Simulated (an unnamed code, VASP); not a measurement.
# Cross-check of ZrSeS (1T-ZrSSe 4 layers, AA) between VASP and the unnamed code

Aim: how closely do two programs agree when they are given the same cell, functional and k mesh? Of the first pair: The structure shown is the start of the unnamed-code relaxation below; VASP solves that cell, so the two are compared at the walk's first step.

Program: the unnamed code. Level of theory: plane waves, with VASP 6.6.1 beside it; PBE with D3(BJ). Results are calculated unless marked as measured.

**1. The structure**

The cell holds 12 atoms: 4 Se, 4 Zr and 4 S. Its edges and angles: a = 3.740 Å, b = 3.740 Å, c = 75.759 Å, α = 90.0°, β = 90.0°, γ = 120.0°. Vacuum lies along c.

**2. The unnamed code: relaxation, PBE with D3(BJ)**

The unnamed code runs on its PAW soft_1 files.

The two programs are compared at the cell with which this relaxation starts, whose forces are those of its first step.

input.yaml reads:

```yaml
crystal:
  lattice:
    - [3.74, 0.0, 0.0]
    - [-1.87, 3.2389350102, 0.0]
    - [0.0, 0.0, 75.7590311221]
  atoms:
    - { symbol: Se, position: [0.6666666667, 0.3333333333, 0.3524332295] }
    - { symbol: Zr, position: [0.0, 0.0, 0.375858565] }
    - { symbol: S, position: [0.3333333333, 0.6666666667, 0.3960221948] }
    - { symbol: Se, position: [0.6666666667, 0.3333333333, 0.4362814214] }
    - { symbol: Zr, position: [0.0, 0.0, 0.4597067569] }
    - { symbol: S, position: [0.3333333333, 0.6666666667, 0.4798703867] }
    - { symbol: Se, position: [0.6666666667, 0.3333333333, 0.5201296133] }
    - { symbol: Zr, position: [0.0, 0.0, 0.5435549488] }
    - { symbol: S, position: [0.3333333333, 0.6666666667, 0.5637185786] }
    - { symbol: Se, position: [0.6666666667, 0.3333333333, 0.6039778052] }
    - { symbol: Zr, position: [0.0, 0.0, 0.6274031407] }
    - { symbol: S, position: [0.3333333333, 0.6666666667, 0.6475667705] }
  periodic: [true, true, false]
kpoints:
  mp_grid: { grid: [12, 12, 1] }
hamiltonian:
  xc: pbe
  dispersion: d3bj
  pseudopotentials: { kind: paw, paw: { folder: soft_1 } }
scf:
  occupations: { method: fermi_dirac, width: 0.05 }
  convergence: { dr2_threshold: 1.0e-09 }
relax:
  f_tol: 0.004
  max_steps: 90
  cell: {}
output:
  write_potential: true
  write_density: true
  volumetric_format: npy
```

Command:

```
$ dft run input.yaml --threads 4 --pin off --max-ram 8192MiB --backend cpu --events-out ev --progress --plain --runs-dir out
```

Numbers of over 12 decimals in the logs are rounded to 6 here.

Output:

```text
Warning: relax.cell: scf.convergence.dr2_threshold = 1e-9 eV is looser than the 1.14601480122e-10 eV advised for a relaxation that steers and ends on the stress (1e-10 eV for each atom of the cell: 12, times the square of relax.cell.stress_2d_tol = 0.05 N/m over 32.4 Å (the atoms' height at the walk's start and 5 Å past either face), 1.545e-2 GPa, over a crystal's default 0.05). What an SCF threshold leaves in a stress goes as its square root, and in the free energy as the threshold itself, and one threshold admits the most on a small cell: [figures from the program's tests cut] Set scf.convergence.dr2_threshold to 1.14601480122e-10 eV or tighter. [rest of the remark cut]
Engine: dft, aarch64-unknown-linux-gnu
Pseudopotentials: kind: paw
Pseudopotential: Se, paw, valence charge 16, recommended cutoff 420 eV (normal), soft_1/Se.paw
Pseudopotential: Zr, paw, valence charge 12, recommended cutoff 420 eV (normal), soft_1/Zr.paw
Pseudopotential: S, paw, valence charge 6, recommended cutoff 420 eV (normal), soft_1/S.paw
Functional definition: PBE
  parameter kappa = 0.804
  parameter beta = 0.066725
  exchange = pbe_x(kappa = kappa, mu = beta*pi^2/3)
  correlation = pbe_c(beta = beta)
Crystal: 12 atoms, lattice volume = 917.716 Å³
Basis set: ecut = 420 eV, 18049 PW (Γ), exchange–correlation on 50×50×1024 points (8 copies of the dense FFT grid, shifted against one another)
Bands: 82, of which v1, the nominal top of the filled ones, is band 68 counted from 1 (67 counted from 0)
Symmetry: 6 space group operations
Space group: P3m1 (ITA 156), of the structure as read, at distance tolerance 9.7e-5 Å
k-points: 19 of 144 (time reversal used)
Non-local potential: Se, projectors of the file, l = 0: 2, l = 1: 2, l = 2: 3, l = 3: 1
Non-local potential: Zr, projectors of the file, l = 0: 3, l = 1: 2, l = 2: 2, l = 3: 1
Non-local potential: S, projectors of the file, l = 0: 2, l = 1: 2, l = 2: 1
PAW form: soft (Blöchl's): semilocal exchange-correlation on the pseudo side does not see the compensation charge
PAW one-centre angular grid: Se, 590 points (default); XC on 64 Gauss nodes
PAW one-centre angular grid: Zr, 590 points (default); XC on 64 Gauss nodes
PAW one-centre angular grid: S, 110 points (default); XC on 64 Gauss nodes
Initial density: superposition of atomic densities (neutral atoms: chi_scale 0, normalization atom)
Initial wavefunctions: pseudopotential atomic-orbital guess
Functional: x = pbe(κ = 0.804, μ = 0.219515), c = pbe(β = 0.066725)
SCF iter   1: F=—  HF=-42243.232889 eV  |F-HF|=—  |Δ(HF+E_count)|=         —  Δρ=2.52e-2  dr2=1.03e1  ethr=3.10e-3  ⟨swp⟩=10.0  Hψ=7933  notcnv=0  defer=6
preconditioner: auto → Resta (q_TF=auto, 1.985 Å⁻¹)  ε∞=2.6  [insulator: Δε(μ)=0.949 eV  Ē_g=7.749 eV  σ=0.050 eV  W_gap=1.00  n_scr=112 (ndim 8)  ℏωp=9.8 eV  f_vac=0.657  D(μ)=0.00/eV (n_scr^D=0)  ε∞_Penn≈2.6  vacuum switching on, ρ_ref=4.4e-3 e/Å³]
SCF iter   2: F=—  HF=-42241.026830 eV  |F-HF|=—  |Δ(HF+E_count)|=    2.21e0  Δρ=1.15e-2  dr2=3.02e0  ethr=3.10e-3  ⟨swp⟩=4.0  Hψ=3194  notcnv=0  defer=70
preconditioner: auto → LDOS  [metal: Δε(μ)=0.027 eV  Ē_g=6.817 eV  σ=0.050 eV  W_gap=0.14  n_scr=112 (ndim 8)  ℏωp=9.8 eV  f_vac=0.657  D(μ)=1.21/eV (n_scr^D=10)  β→1.0]
SCF iter   3: F=—  HF=-42241.288632 eV  |F-HF|=—  |Δ(HF+E_count)|=   2.62e-1  Δρ=9.12e-3  dr2=3.72e0  ethr=2.22e-3  ⟨swp⟩=4.8  Hψ=3176  notcnv=0  defer=72
SCF iter   4: F=—  HF=-42240.673255 eV  |F-HF|=—  |Δ(HF+E_count)|=   6.15e-1  Δρ=2.64e-3  dr2=1.43e-1  ethr=2.22e-3  ⟨swp⟩=4.1  Hψ=2883  notcnv=0  defer=56
SCF iter   5: F=—  HF=-42240.675111 eV  |F-HF|=—  |Δ(HF+E_count)|=   1.86e-3  Δρ=2.08e-3  dr2=2.89e-1  ethr=1.05e-4  ⟨swp⟩=4.1  Hψ=3438  notcnv=0  defer=56
SCF iter   6: F=—  HF=-42240.650009 eV  |F-HF|=—  |Δ(HF+E_count)|=   2.51e-2  Δρ=7.92e-4  dr2=5.66e-2  ethr=1.05e-4  ⟨swp⟩=3.6  Hψ=2761  notcnv=0  defer=56
SCF iter   7: F=—  HF=-42240.645581 eV  |F-HF|=—  |Δ(HF+E_count)|=   4.43e-3  Δρ=2.78e-4  dr2=5.41e-3  ethr=4.16e-5  ⟨swp⟩=2.4  Hψ=2256  notcnv=0  defer=55
SCF iter   8: F=—  HF=-42240.645055 eV  |F-HF|=—  |Δ(HF+E_count)|=   5.26e-4  Δρ=1.68e-4  dr2=7.03e-4  ethr=3.98e-6  ⟨swp⟩=2.7  Hψ=2389  notcnv=0  defer=51
SCF iter   9: F=—  HF=-42240.645100 eV  |F-HF|=—  |Δ(HF+E_count)|=   4.54e-5  Δρ=8.52e-5  dr2=2.77e-4  ethr=5.17e-7  ⟨swp⟩=3.1  Hψ=2586  notcnv=0  defer=51
[...]
WARN: The output density's exchange-correlation potential varies sharply where the density is thin. Do not read a vacuum level from v_tot or v_xc, or from such a field of the output density. On a cell that repeats whose density bears no net charge and no dipole along the vacuum's axis use v_es (v_loc + v_h of the components); under efield.dipole_correction with no amplitude use v_es + v_field, which holds any externa [...]
SCF converged after 7 iterations
Free energy (F): -42241.589823 eV
Harris-Foulkes:  -42241.589823 eV  (|F-HF|=1.16e-9)
Internal energy: -42241.589392 eV  (E = F + TS)
E sigma→0 (E₀):  -42241.589607 eV
Entropy (-TS):   -0.000431 eV (-0.036 meV/atom)
Fermi energy:    -5.533081 eV
--- Per-component energies (eV) ---
  E_band       = -4019.232698
  E_kinetic    = 2131.313994
  E_local      = -1605228.214327  (includes V_loc(G=0)·N_el)
  E_nonlocal   = -988.621041
  E_hartree    = 801330.499579
  E_xc         = -1319.599659
  E_vxc        = -1429.396680  (∫ρ·V_xc dr)
  E_paw        = -22807.543213  (= ΣΔE_a)
  E_vpaw       = -1165.303506  (= ΣTr[D̂ρ^β])
  E_aug_tail   = -0.001583  (compensation charges beyond the density's cutoff)
  E_ewald      = 784644.786261
  E_disp       = -4.209402  (pairwise vdW)
  E_smearing   = -0.000431  (= −TS)
  E_closure    = -0.000000  (closes the sum)
  Σ components = -42241.589823   (vs F -42241.589823, Δ=0.00e0)
--- Forces (eV/Å), atoms counted from 1 ---
  atom   1  Se     0.00000000     0.00000000     0.00008288
  atom   2  Zr     0.00000000    -0.00000000     0.00012266
  atom   3  S      0.00000000    -0.00000000     0.00019977
  atom   4  Se     0.00000000     0.00000000    -0.00019190
  atom   5  Zr     0.00000000    -0.00000000    -0.00007689
  atom   6  S      0.00000000    -0.00000000     0.00005890
  atom   7  Se     0.00000000     0.00000000    -0.00011771
  atom   8  Zr    -0.00000000    -0.00000000    -0.00014207
  atom   9  S      0.00000000    -0.00000000     0.00001426
  atom  10  Se     0.00000000     0.00000000     0.00003789
  atom  11  Zr     0.00000000    -0.00000000    -0.00000847
  atom  12  S      0.00000000    -0.00000000     0.00001734
  max |Σ_I F_I| component: 3.34e-6 eV/Å
--- 2D stress c σ (N/m, compression-positive) ---
        0.003312       0.000000       0.000000
        0.000000       0.003312       0.000000
        0.000000       0.000000       0.000000
  P = ½ c Tr σ = 0.0033 N/m
--- Band table (eV; the first three rows and the last of 19) ---
  k-point 0: bands = [... 64 lower, -5.7871, -5.7871, -5.7439, -5.7439, -4.5723, -4.5723, -4.5549, -4.5549, ... 10 higher]
  k-point 1: bands = [... 64 lower, -6.1020, -6.0212, -5.9731, -5.9712, -4.5075, -4.4846, -4.4659, -4.4531, ... 10 higher]
  k-point 2: bands = [... 64 lower, -6.4066, -6.3539, -6.3524, -6.0818, -4.5975, -4.5885, -4.5776, -4.5639, ... 10 higher]
  k-point 18: bands = [... 64 lower, -7.8356, -7.8039, -7.6941, -7.5378, -3.7831, -3.7626, -3.7446, -3.7323, ... 10 higher]
  the weakly bound empty levels are not read free of the cell's end (no_gap_told)
--- Relaxed structure (11 steps of the walk, 11 accepted, 1 SCFs on fresh bases) ---
  F+E_penalty+E_count = -42241.58982270 eV   max|allowed force component| = 2.000e-4 eV/Å   (the final SCF, on the basis selected at the relaxed cell)
  cell:  # Å, volume = 893.1170 Å³
    - [3.689535, 0.0, 0]
    - [-1.844768, 3.195231, 0]
    - [0, 0, 75.7590311221]
  atoms:
    - { symbol: Se, position: [0.666667, 0.333333, 0.363111] }
    - { symbol: Zr, position: [2.3506559054155182e-17, 0, 0.384911] }
    - { symbol: S, position: [0.333333, 0.666667, 0.403457] }
    - { symbol: Se, position: [0.666667, 0.333333, 0.441024] }
    - { symbol: Zr, position: [7.896056185610293e-18, 0, 0.462747] }
    - { symbol: S, position: [0.333333, 0.666667, 0.481299] }
    - { symbol: Se, position: [0.666667, 0.333333, 0.518741] }
    - { symbol: Zr, position: [-8.029602810863197e-18, 0, 0.540463] }
    - { symbol: S, position: [0.333333, 0.666667, 0.559016] }
    - { symbol: Se, position: [0.666667, 0.333333, 0.596562] }
    - { symbol: Zr, position: [-2.362380659511368e-17, 0, 0.618306] }
    - { symbol: S, position: [0.333333, 0.666667, 0.636887] }
```

Wall time 12 min (4 threads of Arm Neoverse V1, shared host); peak memory 2.5 GiB.

[end of part 1 of 2]

[Lines on the potential files, build, host, timing and source positions are cut from VASP's logs without a mark.]

[Logs are printed without paths, hosts, clocks, repeated set-up lines and the standing remarks that a program may print on its own settings, such as how far it seeks lower states.]

[Hosts, paths, dates, database ids (printed as entryN), source tags and the programs' standing remarks are cut or masked in the printed files.]

[VASP runs that did not converge can be left out without a line of their own.]
